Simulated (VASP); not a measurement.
Input:

```xyz
3
Lattice="0.0000 2.1566 2.1566 2.1566 0.0000 2.1566 2.1566 2.1566 0.0000" Properties=species:S:1:pos:R:3 pbc="T T T"
Be     1.0783     1.0783     1.0783
Be     3.2349     3.2349     3.2349
C      0.0000     0.0000     0.0000
```

Level of theory: revPBE GGA, VASP's PBE PAW potentials (set 64) (plane waves; VASP). Settings: 520 eV cut-off, 9×9×9 Γ-centred mesh, Gaussian smearing of 0.050 eV, potentials Be C.

Q: Give the stress tensor in GPa (positive for a compressed cell).

A: 
```
5.93  0.00  0.00
0.00  5.93  0.00
0.00  0.00  5.93
```
The pressure is its mean diagonal, 5.93 GPa.

The compound is Be2C in the antifluorite structure. This cell is one point of a volume scan, at 0.97 of the reference volume.
